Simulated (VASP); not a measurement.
# MgSe (001), 5 units in VASP, part 3 of 3

Wanted: how MgSe (001), 5 units relaxes, and what it costs to take an electron out.

VASP 6.6.1; PBE; plane waves and PAW (Mg, Se).

So far. Step 2 (Surface relaxation): The run ended after 12 ionic steps, 0.158 eV below its first step, once the forces on the free atoms met EDIFFG = -0.03. Step 3 (Potential and states of the slab): The vacuum level lies 5.34 eV above the highest filled level at the upper face; both faces agree, as the slab has next to no dipole.

## Step 4: The slab in a field, field -0.1

A field across the slab, with the atoms held, gives the electronic response: the dipole changes linearly with the field, and the energy has a linear term from the slab's own dipole and a quadratic one from its polarisability.

The input, INCAR:

```
SYSTEM = MgSe
PREC = Normal
ENCUT = 300
EDIFF = 1E-06
NELM = 120
ISMEAR = 0
SIGMA = 0.05
LREAL = .FALSE.
ALGO = Fast
GGA = PE
NBANDS = 30
LORBIT = 11
LWAVE = .FALSE.
LCHARG = .FALSE.
KPAR = 4
IDIPOL = 3
LDIPOL = .TRUE.
DIPOL = 0.5 0.5 0.5
EFIELD = -0.1
LVHAR = .TRUE.
```

The input, POSCAR:

```
MgSe
1.0
    3.8608030300      0.0000000000      0.0000000000
    0.0000000000      3.8608030300      0.0000000000
    0.0000000000      0.0000000000     28.9200000000
Mg Se
5 5
Direct
    0.5000000000      0.5000000000      0.3146194104
    0.0000000000      0.0000000000      0.4016961385
    0.5000000000      0.5000000000      0.5000000000
    0.0000000000      0.0000000000      0.5983038615
    0.5000000000      0.5000000000      0.6853805896
    0.0000000000      0.0000000000      0.3055329535
    0.5000000000      0.5000000000      0.4055938949
    0.0000000000      0.0000000000      0.5000000000
    0.5000000000      0.5000000000      0.5944061051
    0.0000000000      0.0000000000      0.6944670465
```

The input, KPOINTS:

```
Automatic mesh
0
Gamma
8 8 1
0 0 0
```

PAW data sets: Mg and Se (PBE family, release 64).

Run with:

```sh
> mpirun -np 4 vasp_std
```

Log:

```text
[... set-up lines as in an earlier step ...]
 entering main loop
       N       E                     dE             d eps       ncg     rms          rms(c)
DAV:   1     0.195807144124E+03    0.19581E+03   -0.10123E+04   900   0.645E+02
DAV:   2    -0.100631355550E+02   -0.20587E+03   -0.19870E+03  1276   0.150E+02
DAV:   3    -0.378229773410E+02   -0.27760E+02   -0.27584E+02  1078   0.592E+01
DAV:   4    -0.387124682847E+02   -0.88949E+00   -0.88833E+00  1186   0.129E+01
DAV:   5    -0.387314986890E+02   -0.19030E-01   -0.19028E-01  1180   0.173E+00    0.680E+00
RMM:   6    -0.371442767070E+02    0.15872E+01   -0.22084E+00   997   0.447E+00    0.416E+00
RMM:   7    -0.369012595894E+02    0.24302E+00   -0.23685E+00  1116   0.457E+00    0.188E+00
RMM:   8    -0.368946465710E+02    0.66130E-02   -0.30420E-01  1072   0.191E+00    0.639E-01
RMM:   9    -0.368813216377E+02    0.13325E-01   -0.40894E-02  1165   0.723E-01    0.143E-01
RMM:  10    -0.368829676220E+02   -0.16460E-02   -0.12885E-02  1169   0.355E-01    0.172E-01
RMM:  11    -0.368820636837E+02    0.90394E-03   -0.20766E-03  1154   0.173E-01    0.312E-02
RMM:  12    -0.368823457290E+02   -0.28205E-03   -0.99226E-04  1156   0.108E-01    0.312E-02
RMM:  13    -0.368824182870E+02   -0.72558E-04   -0.16131E-04  1207   0.456E-02    0.153E-02
RMM:  14    -0.368826221691E+02   -0.20388E-03   -0.53747E-05  1134   0.270E-02    0.538E-03
RMM:  15    -0.368827656218E+02   -0.14345E-03   -0.38855E-05  1146   0.179E-02    0.764E-03
RMM:  16    -0.368828305875E+02   -0.64966E-04   -0.15509E-05  1036   0.104E-02    0.250E-03
RMM:  17    -0.368828414290E+02   -0.10841E-04   -0.34986E-06   924   0.490E-03    0.154E-03
RMM:  18    -0.368828541469E+02   -0.12718E-04   -0.15005E-06   855   0.322E-03    0.144E-03
RMM:  19    -0.368828601979E+02   -0.60510E-05   -0.69951E-07   780   0.201E-03    0.988E-04
RMM:  20    -0.368828739547E+02   -0.13757E-04   -0.71134E-07   773   0.195E-03    0.437E-04
RMM:  21    -0.368828744424E+02   -0.48766E-06   -0.58085E-08   526   0.950E-04
   1 F= -.36882874E+02 E0= -.36882874E+02  d E =-.259177E-13
```

It took 11 s on 4 MPI ranks of Intel Xeon 6975P-C (Granite Rapids), shared host; peak memory 0.85 GiB.

OUTCAR, selected parts (step 4):

```text
The static configuration has the point symmetry D_4h.

 Found     15 irreducible k-points:

   NELECT =      40.0000    total number of electrons

 dipolmoment           0.000000      0.000000     -0.101144 electrons x Angstroem

 E-fermi :  -1.0999

 k-point     1 :       0.0000    0.0000    0.0000
  band No.  band energies     occupation
    ...
     16      -1.6968      2.00000
     17      -1.6968      2.00000
     18      -1.6894      2.00000
     19      -1.3583      2.00000
     20      -1.3583      2.00000
     21       0.7894      0.00000
     22       1.0955      0.00000
     23       1.3034      0.00000
     24       2.0768      0.00000
     25       2.6008      0.00000
    ...

 k-point     2 :       0.1250    0.0000    0.0000
  band No.  band energies     occupation
    ...
     16      -1.9660      2.00000
     17      -1.7223      2.00000
     18      -1.6608      2.00000
     19      -1.4411      2.00000
     20      -1.3509      2.00000
     21       1.3206      0.00000
     22       1.6534      0.00000
     23       1.7818      0.00000
     24       2.3809      0.00000
     25       2.8394      0.00000
    ...

  Total       -1.0310255     -1.0310255      0.2148696      0.0000000      0.0000000      0.0000000
  in kB       -3.8320079     -3.8320079      0.7986051      0.0000000      0.0000000      0.0000000
  external PRESSURE =      -2.2884702 kB  Pullay stress =       0.0000000 kB

 POSITION                                       TOTAL-FORCE (eV/Angst)
 -----------------------------------------------------------------------------------
      1.93040      1.93040      9.09879         0.000000      0.000000      0.019011
      0.00000      0.00000     11.61705         0.000000     -0.000000      0.029749
      1.93040      1.93040     14.46000         0.000000      0.000000      0.036937
      0.00000      0.00000     17.30295         0.000000     -0.000000      0.043372
      1.93040      1.93040     19.82121         0.000000     -0.000000      0.043237
      0.00000      0.00000      8.83601         0.000000     -0.000000     -0.041880
      1.93040      1.93040     11.72978         0.000000      0.000000     -0.029105
      0.00000      0.00000     14.46000         0.000000     -0.000000     -0.037453
      1.93040      1.93040     17.19022        -0.000000     -0.000000     -0.043389
      0.00000      0.00000     20.08399         0.000000     -0.000000     -0.020478
 -----------------------------------------------------------------------------------
    total drift:                                0.000000      0.000000      0.000211

  FREE ENERGIE OF THE ION-ELECTRON SYSTEM (eV)
  ---------------------------------------------------
  free  energy   TOTEN  =       -36.8828744424 eV

  energy  without entropy=      -36.8828744424  energy(sigma->0) =      -36.88287444

 vacuum level on the upper side and lower side of the slab         4.771         3.198

 total charge
# of ion       s       p       d       tot
------------------------------------------
    1        0.145   0.113   0.029   0.287
    2        0.141   0.118   0.031   0.291
    3        0.141   0.120   0.033   0.294
    4        0.142   0.118   0.031   0.291
    5        0.145   0.112   0.029   0.286
    6        1.438   2.449   0.009   3.896
    7        1.435   2.506   0.013   3.954
    8        1.435   2.484   0.011   3.930
    9        1.435   2.507   0.013   3.954
   10        1.438   2.448   0.009   3.895
--------------------------------------------------
tot          7.894  12.976   0.208  21.078

[... 8 parts as in an earlier step ...]

[... 5 further parts left out ...]
```

Numbers from this step:

```
electronic cycles              : 21
Fermi energy                   : -1.100 eV
dipole moment                  : 0, 0, -0.1011 e·Å
gap on the k-mesh              : 1.793 eV
least direct gap on the k-mesh : 2.148 eV
```

The planar average of the electrostatic potential oscillates, so the rows of the table below give means over windows of 2.75 Å about each position, cut where the curve ends. Its maxima inside the range that stand out by 2 % of the span (Å: eV): 6.2: 4.84, 10.3: 2.41, 13.1: 2.96, 15.8: 3.00, 18.6: 2.53, 28.5: 5.87. Its minima: 0.5: 4.30, 9.0: -9.76, 11.7: -9.93, 14.5: -9.76, 17.2: -9.85, 20.0: -9.61.

Zero at the Fermi level. Table of planar average of the electrostatic potential by height; means over each step:

height (Å), planar average of the electrostatic potential (eV) and a bar from the least value:
```
     1.38       4.44 ##########################
     4.12       4.66 ###########################
     6.88       3.80 ########################
     9.62      -3.34 
    12.38      -3.22 
    15.12      -3.11 #
    17.88      -3.35 
    20.62      -2.27 ####
    23.38       5.33 #############################
    26.12       5.64 ##############################
```

VASP counts the dipole in electrons times Å, so a positive number points the physical dipole along −c. A positive EFIELD is likewise a physical field along −c.

Energy at zero smearing: -36.88287 eV.

## Step 5: The slab in a field, field 0.1

INCAR, as its differences from that of step 4:

```diff
@@ -18,3 +18,3 @@
 DIPOL = 0.5 0.5 0.5
-EFIELD = -0.1
+EFIELD = 0.1
 LVHAR = .TRUE.
```

POSCAR is that of step 4.

KPOINTS is that of step 4.

Run with:

```sh
> mpirun -np 4 vasp_std
```

Log:

```text
[... set-up lines as in an earlier step ...]
 entering main loop
       N       E                     dE             d eps       ncg     rms          rms(c)
DAV:   1     0.195868136905E+03    0.19587E+03   -0.10122E+04   900   0.645E+02
DAV:   2    -0.100712707960E+02   -0.20594E+03   -0.19889E+03  1250   0.150E+02
DAV:   3    -0.378149018672E+02   -0.27744E+02   -0.27546E+02  1074   0.591E+01
DAV:   4    -0.387128166227E+02   -0.89791E+00   -0.89685E+00  1190   0.130E+01
DAV:   5    -0.387315045249E+02   -0.18688E-01   -0.18686E-01  1154   0.171E+00    0.680E+00
RMM:   6    -0.371443529018E+02    0.15872E+01   -0.22054E+00   997   0.447E+00    0.416E+00
RMM:   7    -0.369012349060E+02    0.24312E+00   -0.23659E+00  1115   0.457E+00    0.188E+00
RMM:   8    -0.368945584224E+02    0.66765E-02   -0.30307E-01  1080   0.191E+00    0.636E-01
RMM:   9    -0.368813187416E+02    0.13240E-01   -0.40616E-02  1166   0.721E-01    0.143E-01
RMM:  10    -0.368829488232E+02   -0.16301E-02   -0.12751E-02  1172   0.353E-01    0.170E-01
RMM:  11    -0.368820601462E+02    0.88868E-03   -0.20700E-03  1156   0.172E-01    0.309E-02
RMM:  12    -0.368823444718E+02   -0.28433E-03   -0.96499E-04  1154   0.107E-01    0.314E-02
RMM:  13    -0.368824169033E+02   -0.72432E-04   -0.15864E-04  1210   0.452E-02    0.149E-02
RMM:  14    -0.368826231883E+02   -0.20629E-03   -0.53253E-05  1139   0.269E-02    0.537E-03
RMM:  15    -0.368827656086E+02   -0.14242E-03   -0.38193E-05  1145   0.178E-02    0.761E-03
RMM:  16    -0.368828308937E+02   -0.65285E-04   -0.15396E-05  1037   0.103E-02    0.247E-03
RMM:  17    -0.368828414380E+02   -0.10544E-04   -0.33487E-06   929   0.486E-03    0.154E-03
RMM:  18    -0.368828543881E+02   -0.12950E-04   -0.14725E-06   859   0.320E-03    0.139E-03
RMM:  19    -0.368828600782E+02   -0.56901E-05   -0.66474E-07   772   0.198E-03    0.100E-03
RMM:  20    -0.368828736983E+02   -0.13620E-04   -0.66607E-07   749   0.188E-03    0.343E-04
RMM:  21    -0.368828746230E+02   -0.92474E-06   -0.69390E-08   530   0.997E-04
   1 F= -.36882875E+02 E0= -.36882875E+02  d E =-.230765E-13
```

Elapsed: 12 s, on 4 MPI ranks; peak memory 0.85 GiB.

OUTCAR, selected parts (step 5):

```text
   NELECT =      40.0000    total number of electrons

 dipolmoment           0.000000      0.000000      0.101144 electrons x Angstroem

 E-fermi :  -1.0993

 k-point     4 :       0.3750    0.0000    0.0000
  band No.  band energies     occupation
    ...
     16      -1.9508      2.00000
     17      -1.8792      2.00000
     18      -1.6655      2.00000
     19      -1.5481      2.00000
     20      -1.4319      2.00000
     21       2.4778      0.00000
     22       2.7652      0.00000
     23       2.9072      0.00000
     24       3.0142      0.00000
     25       3.6434      0.00000
    ...

  Total       -1.0314244     -1.0314244      0.2144908      0.0000000      0.0000000     -0.0000000
  in kB       -3.8334906     -3.8334906      0.7971970      0.0000000      0.0000000     -0.0000000
  external PRESSURE =      -2.2899281 kB  Pullay stress =       0.0000000 kB

 POSITION                                       TOTAL-FORCE (eV/Angst)
 -----------------------------------------------------------------------------------
      1.93040      1.93040      9.09879         0.000000      0.000000     -0.043243
      0.00000      0.00000     11.61705         0.000000     -0.000000     -0.043369
      1.93040      1.93040     14.46000         0.000000      0.000000     -0.036936
      0.00000      0.00000     17.30295        -0.000000      0.000000     -0.029747
      1.93040      1.93040     19.82121         0.000000     -0.000000     -0.019002
      0.00000      0.00000      8.83601         0.000000     -0.000000      0.020449
      1.93040      1.93040     11.72978         0.000000      0.000000      0.043397
      0.00000      0.00000     14.46000         0.000000      0.000000      0.037449
      1.93040      1.93040     17.19022         0.000000      0.000000      0.029097
      0.00000      0.00000     20.08399         0.000000      0.000000      0.041904
 -----------------------------------------------------------------------------------
    total drift:                                0.000000      0.000000     -0.000248

  FREE ENERGIE OF THE ION-ELECTRON SYSTEM (eV)
  ---------------------------------------------------
  free  energy   TOTEN  =       -36.8828746230 eV

  energy  without entropy=      -36.8828746230  energy(sigma->0) =      -36.88287462

 vacuum level on the upper side and lower side of the slab         3.198         4.771

[... 12 parts as in an earlier step ...]

[... 5 further parts left out ...]
```

Numbers from this step:

```
Fermi energy  : -1.099 eV
dipole moment : 0, 0, 0.1011 e·Å
```

The planar average of the electrostatic potential oscillates, so the rows of the table below give means over windows of 1 Å about each position, cut where the curve ends. Its maxima inside the range that stand out by 2 % of the span (Å: eV): 0.5: 5.87, 10.3: 2.53, 13.1: 3.00, 15.8: 2.96, 18.6: 2.41, 22.7: 4.84. Its minima: 9.0: -9.61, 11.7: -9.85, 14.5: -9.76, 17.2: -9.93, 20.0: -9.76, 28.5: 4.30.

Zero at the Fermi level. Planar average of the electrostatic potential against height; means over each step:

| height (Å) | planar average of the electrostatic potential (eV) |
| --- | --- |
| 0 | 5.61 |
| 1 | 5.82 |
| 2 | 5.72 |
| 3 | 5.62 |
| 4 | 5.52 |
| 5 | 5.41 |
| 6 | 5.29 |
| 7 | 4.86 |
| 8 | -0.101 |
| 9 | -8.32 |
| 10 | 0.631 |
| 11 | -3.20 |
| 12 | -7.30 |
| 13 | 2.09 |
| 14 | -5.68 |
| 15 | -4.80 |
| 16 | 1.80 |
| 17 | -7.99 |
| 18 | -2.38 |
| 19 | -0.103 |
| 20 | -8.57 |
| 21 | 0.555 |
| 22 | 4.64 |
| 23 | 4.82 |
| 24 | 4.74 |
| 25 | 4.64 |
| 26 | 4.54 |
| 27 | 4.44 |
| 28 | 4.34 |

Energy at zero smearing: -36.88287 eV.

## Step 6: Derived quantities

This step: slab, PBE; plane waves and PAW (VASP 6.6.1).

No new run; the numbers come from the runs before.

This step gave:

- polarisability per area of the slab or monolayer: 0.9771 Å
- ionisation potential at the upper face: 5.339 eV

VASP counts both for electrons: a positive EFIELD is a field along -c, and a positive dipole, in electrons times A, points along -c. Field, by row:

| EFIELD (eV/Å) | dipole along z (e Å) | energy change (eV) |
| --- | --- | --- |
| -0.1 | -0.1011 | -0.005052 |
| 0 | 0 | 0 |
| 0.1 | 0.1011 | -0.005052 |

The polarisability is the slope of the dipole against the field, as a volume for each unit of area.

## Step 7: Results

```yaml
ionisation_potential_of_the_clean_slab: 5.34 eV
polarisability_per_area_of_the_slab_or_monolayer: 0.977 Å
```

What this shows: The ionisation potential is 5.34 eV at both faces. The atom that ends on top (Se) moved outwards by 0.16 Å, counted from the mean of all atoms. Semilocal band edges put the ionisation potential too low and the gap too small. The cell in the plane was kept as given and was not relaxed here. The slab has a gap, so the level below the vacuum is counted from the highest filled level.

[Lines on the potential files, build, host, timing and source positions are cut from VASP's logs without a mark.]

[Logs are printed without paths, hosts, clocks, repeated set-up lines and the standing remarks that a program may print on its own settings, such as how far it seeks lower states.]

[Hosts, paths, dates, database ids (printed as entryN), source tags and the programs' standing remarks are cut or masked in the printed files.]

[Runs that stopped without an error message from VASP are left out.]

[In band tables of VASP the shares of atoms and orbitals are scaled to a sum of 1 inside the atoms' spheres.]
